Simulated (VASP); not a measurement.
VASP runs on Te2Mo (a trial cell in the fluorite structure, space group Fm-3m) share one base input (PBE GGA, plane waves, VASP's PBE PAW potentials (set 64)) and change the settings named in each case.

File POSCAR:
```
Te2Mo
1.0
  0.0000000000   3.3536250000   3.3536250000
  3.3536250000   0.0000000000   3.3536250000
  3.3536250000   3.3536250000   0.0000000000
Mo Te
1 2
Direct
  0.0000000000   0.0000000000   0.0000000000
  0.2500000000   0.2500000000   0.2500000000
  0.7500000000   0.7500000000   0.7500000000
```

### INCAR
```
ALGO = Normal
EDIFF = 1E-6
ENCUT = 400
GGA = PE
ISIF = 2
ISMEAR = 0
LASPH = .TRUE.
LCHARG = .FALSE.
LMAXMIX = 4
LREAL = .FALSE.
LWAVE = .FALSE.
NELM = 100
PREC = Accurate
SIGMA = 0.05
SYSTEM = Te2Mo
```

### KPOINTS
```
Automatic mesh
0
gamma
 5 5 5
0 0 0
```

POTCAR, in this order: Mo_sv Te (PBE.64 set). Program: vasp_std. All runs are without spin polarisation, so magnetic states, which a large U on the Mo d shell can favour, were not tried.

The two runs at U = 5 eV differ only in LMAXMIX, which steers the mixing and should not change the converged answer. They ended in different electronic states, the one with LMAXMIX = 4 higher in energy. Rows at large U therefore need not be ground states or follow one smooth branch.

```tsv
change	E(σ→0) (eV/atom)	pressure (GPa)	−TS (eV)
base run	-5.4856	-2.93	-0.0077
LDAU = .TRUE., LDAUJ = 0 0, LDAUL = 2 -1, LDAUTYPE = 2, LDAUU = 1.0 0	-5.0946	-2.46	-0.0075
LDAU = .TRUE., LDAUJ = 0 0, LDAUL = 2 -1, LDAUTYPE = 2, LDAUU = 2.0 0	-4.7064	-1.92	-0.0076
LDAU = .TRUE., LDAUJ = 0 0, LDAUL = 2 -1, LDAUTYPE = 2, LDAUU = 3.0 0	-4.3218	-1.29	-0.0078
LDAU = .TRUE., LDAUJ = 0 0, LDAUL = 2 -1, LDAUTYPE = 2, LDAUU = 4.0 0	-3.9416	-0.55	-0.0086
LDAU = .TRUE., LDAUJ = 0 0, LDAUL = 2 -1, LDAUTYPE = 2, LDAUU = 5.0 0	-3.5745	0.66	-0.0097
LDAU = .TRUE., LDAUJ = 0 0, LDAUL = 2 -1, LDAUTYPE = 2, LDAUU = 6.0 0	-3.2452	2.72	-0.0034
LDAU = .TRUE., LDAUJ = 0 0, LDAUL = 2 -1, LDAUTYPE = 2, LDAUU = 8.0 0	-2.6922	8.97	-0.0099
LDAU = .TRUE., LDAUJ = 0 0, LDAUL = 2 -1, LDAUTYPE = 2, LDAUU = 5.0 0, LMAXMIX = 2	-3.5761	2.93	-0.0042
```

Energies of different potentials or functionals have different zeros. Unless said otherwise, spin-orbit coupling is left out, though it shifts the bands of the heavy elements here.

Left out are runs that ran out of time, are held back, or changed the cell or the kind of run, fixed moments of cells without a moment, rows past the twelfth, gaps on odd meshes, pressures of charged cells and columns that move by less than the noise.

The structure was generated: Te2Mo was put into the fluorite type (Fm-3m), which need not be its known phase. The cell was not relaxed at this level.
